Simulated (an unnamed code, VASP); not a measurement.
# SnH2: VASP beside the unnamed code, part 2 of 2

Aim: how closely do two programs agree when they are given the same cell, functional and k mesh? The cell is generated by rule, not measured, and may not be a known phase. The cell is taken from a series of runs on this material, whose earlier steps may have relaxed, scaled, displaced or heated it; both programs get it as it stands.

VASP 6.6.1 and the unnamed code.

So far. Step 2 (VASP: single point, PBE, pair 1): The run ends at a pressure of 0.13 GPa, with forces up to 0.25 eV/Å. Step 3 (unnamed code: single point, PBE, pair 1): The run ends at a pressure of 0.27 GPa, with forces up to 0.25 eV/Å.

**5. VASP: single point, PBE, pair 2**

Level of this step: PBE; plane waves and PAW (Sn_d, H); invented cell (VASP).

With cell and atoms fixed, the geometry can't cause a difference; cores, projectors, grids and the points listed under the comparison can.

INCAR

```
SYSTEM = SnH2
PREC = Accurate
ENCUT = 500
EDIFF = 1E-06
NELM = 120
ISMEAR = 1
SIGMA = 0.2
LREAL = .FALSE.
ALGO = Normal
GGA = PE
NBANDS = 44
LORBIT = 11
LWAVE = .FALSE.
LCHARG = .FALSE.
ISIF = 2
LASPH = .TRUE.
GGA_COMPAT = .FALSE.
KPAR = 2
```

POSCAR

```
SnH2
1.0
    4.8575969519      0.0000000000      3.6419952209
    4.8575969519      0.0000000000     -3.6419952209
    0.0000000000      4.8575969519      3.6419952209
Sn H
4 8
Direct
    0.0000186558      0.0000000000      0.9999813442
    0.4999813442      0.5000000000      0.0000186558
    0.2500000000      0.2499524314      0.4999524314
    0.7500000000      0.7500475686      0.5000475686
    0.0296673770      0.2808734556      0.3116042023
    0.4703326230      0.8412715793      0.3105408326
    0.9692692533      0.7191265444      0.6894591675
    0.5307307467      0.1587284207      0.6883957977
    0.5492288164      0.2631993908      0.1902831724
    0.0729162184      0.7368006092      0.1875717928
    0.9507711836      0.2395119888      0.8124282072
    0.4270837816      0.7604880112      0.8097168276
```

KPOINTS

```
Automatic mesh
0
Gamma
8 8 8
0 0 0
```

The projector-augmented-wave data sets are Sn_d and H (PBE family, release 64).

Started as:

```console
mpirun -np 2 vasp_std
```

Numbers of over 12 decimals in the logs are rounded to 6 here.

The log of the run:

```text
[... set-up lines as in an earlier step ...]
 entering main loop
       N       E                     dE             d eps       ncg     rms          rms(c)
DAV:   1     0.609607049753E+03    0.60961E+03   -0.29615E+04  8824   0.190E+03
DAV:   2     0.568484432731E+02   -0.55276E+03   -0.53312E+03  8368   0.534E+02
DAV:   3    -0.332185895465E+02   -0.90067E+02   -0.87133E+02  9556   0.183E+02
DAV:   4    -0.383445818316E+02   -0.51260E+01   -0.50571E+01  9884   0.458E+01
[...]
DAV:  12    -0.369818418580E+02    0.11974E-04   -0.94219E-05  9340   0.472E-02    0.128E-02
DAV:  13    -0.369818380123E+02    0.38456E-05   -0.93293E-06  8412   0.133E-02    0.595E-03
DAV:  14    -0.369818374536E+02    0.55871E-06   -0.23770E-06  6568   0.121E-02
   1 F= -.36981837E+02 E0= -.36983448E+02  d E =0.483102E-02
```

From OUTCAR (step 5):

```text
  Total        0.0544639      0.0544639      1.2769814     -0.1455314      0.0000000      0.0000000
  in kB        0.5076997      0.5076997     11.9037236     -1.3566096      0.0000000      0.0000000
  external PRESSURE =       4.3063743 kB  Pullay stress =       0.0000000 kB

 POSITION                                       TOTAL-FORCE (eV/Angst)
 -----------------------------------------------------------------------------------
      0.00009      4.85751      3.64200         0.029185     -0.029185     -0.000000
      4.85751      0.00009      0.00000        -0.029185      0.029185     -0.000000
      2.42857      2.42857      1.82100        -0.022421     -0.022421     -0.000000
      7.28663      2.42903      1.82100         0.022421      0.022421     -0.000000
      1.50848      1.51365      0.21997        -0.014017      0.002157      0.298478
      6.37124      1.50848     -0.21997         0.002157     -0.014017     -0.298478
      8.20155      3.34911      3.42203        -0.002157      0.014017     -0.298478
      3.34911      3.34395      3.86196         0.014017     -0.002157      0.298478
      3.94645      0.92432      1.73473         0.015342      0.013236     -0.179150
      3.93328      0.91115     -1.73473        -0.013236     -0.015342      0.179150
      5.78192      3.94645      5.54926         0.013236      0.015342      0.179150
      5.76875      3.93328      1.73473        -0.015342     -0.013236     -0.179150
 -----------------------------------------------------------------------------------
    total drift:                                0.000000     -0.000000     -0.000000

  FREE ENERGIE OF THE ION-ELECTRON SYSTEM (eV)
  ---------------------------------------------------
  free  energy   TOTEN  =       -36.9818374536 eV

  energy  without entropy=      -36.9866684689  energy(sigma->0) =      -36.98344779

[... 2 parts as in an earlier step ...]

[... 1 further part left out ...]
[key lines of the parts left out:]
E-fermi :   4.9054
```

The run ends at a pressure of 0.43 GPa, with forces up to 0.30 eV/Å.

**6. The unnamed code: single point, PBE, pair 2**

The same cell, functional, mesh and smearing now go to the unnamed code, which takes its cutoff from its data sets.

The cell is taken from a series of runs on this material, whose earlier steps may have relaxed, scaled, displaced or heated it; both programs get it as it stands.

input.yaml

```yaml
crystal:
  lattice:
    - [4.8575969519, 0.0, 3.6419952209]
    - [4.8575969519, 0.0, -3.6419952209]
    - [0.0, 4.8575969519, 3.6419952209]
  atoms:
    - { symbol: Sn, position: [1.86558e-05, 0.0, -1.86558e-05] }
    - { symbol: Sn, position: [0.4999813442, 0.5, 1.86558e-05] }
    - { symbol: Sn, position: [0.25, 0.2499524314, 0.4999524314] }
    - { symbol: Sn, position: [0.75, 0.7500475686, 0.5000475686] }
    - { symbol: H, position: [0.029667377, 0.2808734556, 0.3116042023] }
    - { symbol: H, position: [0.470332623, 0.8412715793, 0.3105408325] }
    - { symbol: H, position: [-0.0307307467, 0.7191265444, 0.6894591675] }
    - { symbol: H, position: [0.5307307467, 0.1587284207, 0.6883957977] }
    - { symbol: H, position: [0.5492288164, 0.2631993908, 0.1902831724] }
    - { symbol: H, position: [0.0729162184, 0.7368006092, 0.1875717928] }
    - { symbol: H, position: [0.9507711836, 0.2395119888, 0.8124282072] }
    - { symbol: H, position: [0.4270837816, 0.7604880112, 0.8097168276] }
kpoints:
  mp_grid: { grid: [8, 8, 8] }
hamiltonian:
  xc: pbe
scf:
  occupations: { method: methfessel_paxton, width: 0.2 }
output:
  forces: true
  stress: true
  eigenvalues: true
```

Started as:

```console
dft run input.yaml --threads 8 --pin off --max-ram 14336MiB --backend cpu --events-out ev --progress --plain --runs-dir out
```

The log of the run:

```text
[...]
Crystal: 12 atoms, lattice volume = 171.875 Å³
Basis set: ecut = 420 eV, 3329 PW (Γ), exchange–correlation on 90×90×90 points (8 copies of the dense FFT grid, shifted against one another)
Bands: 44, of which v1, the nominal top of the filled ones, is band 32 counted from 1 (31 counted from 0)
Symmetry: 4 space group operations
[...]
k-points: 95 of 512 (time reversal used)
[...]
k-point 0: bands = [... 28 lower, 2.1497, 2.1817, 4.6584, 5.7135, 6.1007, 8.1603, 8.8692, 9.2189, ... 8 higher]
  k-point 1: bands = [... 28 lower, 2.8399, 2.9283, 4.6047, 5.8736, 6.1626, 8.2454, 8.6138, 8.9938, ... 8 higher]
  k-point 2: bands = [... 28 lower, 3.7939, 3.8824, 4.4405, 6.2836, 6.4347, 7.5184, 8.4748, 9.1481, ... 8 higher]
  k-point 94: bands = [... 28 lower, 3.1980, 3.2196, 6.7819, 7.1606, 8.2856, 8.9050, 9.6566, 9.8152, ... 8 higher]
[key lines of the parts left out:]
SCF converged after 8 iterations
Free energy (F): -24218.345208 eV
Fermi energy:    6.773914 eV
P = ⅓ Tr σ = 0.5608 GPa (5.608 kbar)
```

Wall time 14 s (8 threads of Arm Neoverse N1, shared host); peak memory 0.91 GiB.

The run ends at a pressure of 0.56 GPa, with forces up to 0.30 eV/Å.

**7. Side by side**

The two programs side by side:

```tsv
quantity	unnamed code	VASP	difference
pressure (GPa)	0.56	0.43	+0.13
```

Forces on 9 of the 12 atoms, those with the largest forces and the largest differences (eV/Å; atoms numbered as in POSCAR):

```tsv
atom	unnamed code x, y, z	VASP x, y, z
Sn3	-0.026, -0.026, 0.000	-0.022, -0.022, 0.000
Sn4	0.026, 0.026, 0.000	0.022, 0.022, 0.000
H5	-0.013, 0.004, 0.301	-0.014, 0.002, 0.298
H6	0.004, -0.013, -0.301	0.002, -0.014, -0.298
H7	-0.004, 0.013, -0.301	-0.002, 0.014, -0.298
H8	0.013, -0.004, 0.301	0.014, -0.002, 0.298
H10	-0.012, -0.017, 0.181	-0.013, -0.015, 0.179
H11	0.012, 0.017, 0.181	0.013, 0.015, 0.179
H12	-0.017, -0.012, -0.181	-0.015, -0.013, -0.179
```

The forces differ by 2.1 meV/Å r.m.s., which is 1.8 % of the r.m.s. force of 0.117 eV/Å (both taken over all components).

**8. The unnamed code: single point, PBE, pair 3**

A single point takes one fixed geometry, so differences don't come from the geometry; what else differs is listed under the comparison.

The cell is taken from a series of runs on this material, whose earlier steps may have relaxed, scaled, displaced or heated it; both programs get it as it stands.

input.yaml

```yaml
crystal:
  lattice:
    - [4.8575969519, 0.0, 3.6419952209]
    - [4.8575969519, 0.0, -3.6419952209]
    - [0.0, 4.8575969519, 3.6419952209]
  atoms:
    - { symbol: Sn, position: [2.71358e-05, 0.0, -2.71358e-05] }
    - { symbol: Sn, position: [0.4999728642, 0.5, 2.71358e-05] }
    - { symbol: Sn, position: [0.25, 0.2499308093, 0.4999308093] }
    - { symbol: Sn, position: [0.75, 0.7500691907, 0.5000691907] }
    - { symbol: H, position: [0.0431525483, 0.2671466093, 0.3118458772] }
    - { symbol: H, position: [0.4568474517, 0.8549984256, 0.3102991576] }
    - { symbol: H, position: [-0.044699268, 0.7328533907, 0.6897008424] }
    - { symbol: H, position: [0.544699268, 0.1450015744, 0.6881541228] }
    - { symbol: H, position: [0.543845316, 0.2691991138, 0.190899395] }
    - { symbol: H, position: [0.0782997189, 0.7308008862, 0.1869555702] }
    - { symbol: H, position: [0.956154684, 0.234744711, 0.8130444298] }
    - { symbol: H, position: [0.4217002811, 0.765255289, 0.809100605] }
kpoints:
  mp_grid: { grid: [8, 8, 8] }
hamiltonian:
  xc: pbe
scf:
  occupations: { method: methfessel_paxton, width: 0.2 }
output:
  forces: true
  stress: true
  eigenvalues: true
```

The log of the run:

```text
[...]
Crystal: 12 atoms, lattice volume = 171.875 Å³
Basis set: ecut = 420 eV, 3329 PW (Γ), exchange–correlation on 90×90×90 points (8 copies of the dense FFT grid, shifted against one another)
Bands: 44, of which v1, the nominal top of the filled ones, is band 32 counted from 1 (31 counted from 0)
Symmetry: 4 space group operations
[...]
k-points: 95 of 512 (time reversal used)
[...]
k-point 0: bands = [... 28 lower, 2.1719, 2.4088, 4.4805, 5.6580, 6.3579, 8.0540, 8.8728, 9.1867, ... 8 higher]
  k-point 1: bands = [... 28 lower, 2.8420, 3.0195, 4.4716, 5.8132, 6.3562, 8.1367, 8.6117, 9.0049, ... 8 higher]
  k-point 2: bands = [... 28 lower, 3.7588, 3.9309, 4.4091, 6.1975, 6.4969, 7.5436, 8.3494, 9.2064, ... 8 higher]
  k-point 94: bands = [... 28 lower, 3.1901, 3.2266, 6.4542, 7.0333, 8.4342, 9.4577, 9.4643, 9.7508, ... 8 higher]
[key lines of the parts left out:]
SCF converged after 8 iterations
Free energy (F): -24218.493059 eV
Fermi energy:    6.688202 eV
P = ⅓ Tr σ = 1.0835 GPa (10.835 kbar)
```

Run time: 14 s. Hardware: 8 threads of Arm Neoverse N1, shared host; peak memory 0.92 GiB.

The run ends at a pressure of 1.08 GPa, with forces up to 0.25 eV/Å.

**9. VASP: single point, PBE, pair 3**

The same cell, functional, mesh and smearing now go to VASP, with its own data sets.

INCAR is that of step 5.

POSCAR

```
SnH2
1.0
    4.8575969519      0.0000000000      3.6419952209
    4.8575969519      0.0000000000     -3.6419952209
    0.0000000000      4.8575969519      3.6419952209
Sn H
4 8
Direct
    0.0000271358      0.0000000000      0.9999728642
    0.4999728642      0.5000000000      0.0000271358
    0.2500000000      0.2499308093      0.4999308093
    0.7500000000      0.7500691907      0.5000691907
    0.0431525483      0.2671466093      0.3118458772
    0.4568474517      0.8549984256      0.3102991576
    0.9553007320      0.7328533907      0.6897008424
    0.5446992680      0.1450015744      0.6881541228
    0.5438453160      0.2691991138      0.1908993950
    0.0782997189      0.7308008862      0.1869555702
    0.9561546840      0.2347447110      0.8130444298
    0.4217002812      0.7652552890      0.8091006050
```

KPOINTS is that of step 5.

Started as:

```console
mpirun -np 2 vasp_std
```

The log of the run:

```text
[... set-up lines as in an earlier step ...]
 entering main loop
       N       E                     dE             d eps       ncg     rms          rms(c)
DAV:   1     0.610841478468E+03    0.61084E+03   -0.29622E+04  8812   0.191E+03
DAV:   2     0.569877252909E+02   -0.55385E+03   -0.53403E+03  8368   0.534E+02
DAV:   3    -0.333927558028E+02   -0.90380E+02   -0.87375E+02  9512   0.183E+02
DAV:   4    -0.385323131747E+02   -0.51396E+01   -0.50747E+01  9892   0.461E+01
[...]
DAV:  11    -0.371281798382E+02    0.27297E-04   -0.26061E-04  9804   0.116E-01    0.376E-02
DAV:  12    -0.371281940929E+02   -0.14255E-04   -0.13975E-04 10108   0.821E-02    0.622E-03
DAV:  13    -0.371281950805E+02   -0.98754E-06   -0.85339E-06  9148   0.149E-02
   1 F= -.37128195E+02 E0= -.37129460E+02  d E =0.379540E-02
```

OUTCAR, selected parts (step 9):

```text
  Total        0.2653903      0.2653903      2.3508928     -0.1512668     -0.0000000      0.0000000
  in kB        2.4739070      2.4739070     21.9144759     -1.4100743     -0.0000000      0.0000000
  external PRESSURE =       8.9540967 kB  Pullay stress =       0.0000000 kB

 POSITION                                       TOTAL-FORCE (eV/Angst)
 -----------------------------------------------------------------------------------
      0.00013      4.85747      3.64200         0.038824     -0.038824      0.000000
      4.85747      0.00013      0.00000        -0.038824      0.038824      0.000000
      2.42846      2.42846      1.82100         0.041874      0.041874      0.000000
      7.28673      2.42913      1.82100        -0.041874     -0.041874      0.000000
      1.50731      1.51482      0.31996        -0.051960     -0.023225      0.242750
      6.37242      1.50731     -0.31996        -0.023225     -0.051960     -0.242750
      8.20037      3.35029      3.32204         0.023225      0.051960     -0.242750
      3.35029      3.34278      3.96195         0.051960      0.023225      0.242750
      3.94944      0.92731      1.69551         0.016144      0.024083     -0.243233
      3.93028      0.90815     -1.69551        -0.024083     -0.016144      0.243233
      5.78491      3.94944      5.58848         0.024083      0.016144      0.243233
      5.76575      3.93028      1.69551        -0.016144     -0.024083     -0.243233
 -----------------------------------------------------------------------------------
    total drift:                               -0.000000      0.000000     -0.000000

  FREE ENERGIE OF THE ION-ELECTRON SYSTEM (eV)
  ---------------------------------------------------
  free  energy   TOTEN  =       -37.1281950805 eV

  energy  without entropy=      -37.1319904798  energy(sigma->0) =      -37.12946021

[... 2 parts as in an earlier step ...]

[... 1 further part left out ...]
[key lines of the parts left out:]
E-fermi :   4.8206
```

The run ends at a pressure of 0.90 GPa, with forces up to 0.25 eV/Å.

**10. Side by side**

Compared:

```tsv
quantity	unnamed code	VASP	difference
pressure (GPa)	1.08	0.90	+0.19
```

Forces on 9 of the 12 atoms, those with the largest forces and the largest differences (eV/Å; atoms numbered as in POSCAR):

```tsv
atom	unnamed code x, y, z	VASP x, y, z
Sn3	0.036, 0.036, 0.000	0.042, 0.042, 0.000
Sn4	-0.036, -0.036, 0.000	-0.042, -0.042, 0.000
H5	-0.050, -0.021, 0.245	-0.052, -0.023, 0.243
H6	-0.021, -0.050, -0.245	-0.023, -0.052, -0.243
H7	0.021, 0.050, -0.245	0.023, 0.052, -0.243
H8	0.050, 0.021, 0.245	0.052, 0.023, 0.243
H10	-0.022, -0.018, 0.246	-0.024, -0.016, 0.243
H11	0.022, 0.018, 0.246	0.024, 0.016, 0.243
H12	-0.018, -0.022, -0.246	-0.016, -0.024, -0.243
```

The forces differ by 2.9 meV/Å r.m.s., which is 2.4 % of the r.m.s. force of 0.118 eV/Å (both taken over all components).

**11. What came out**

| Item | Value |
| --- | --- |
| r.m.s. force difference (single point, PBE, pair 1) | 1.4 meV/Å |
| r.m.s. force difference (single point, PBE, pair 2) | 2.1 meV/Å |
| r.m.s. force difference (single point, PBE, pair 3) | 2.9 meV/Å |

What this shows: The r.m.s. force difference is 2.9 meV/Å (single point, PBE, pair 3), within the 12 meV/Å picked in this series as the mark of a large difference. 2 further pairs of this series are not shown here. Such differences can come from data sets, numerical settings and the points named under the comparisons, not from the functional's error against experiment.

[Lines on the potential files, build, host, timing and source positions are cut from VASP's logs without a mark.]

[Logs are printed without paths, hosts, clocks, repeated set-up lines and the standing remarks that a program may print on its own settings, such as how far it seeks lower states.]

[Hosts, paths, dates, database ids (printed as entryN), source tags and the programs' standing remarks are cut or masked in the printed files.]

[VASP runs that did not converge can be left out without a line of their own.]
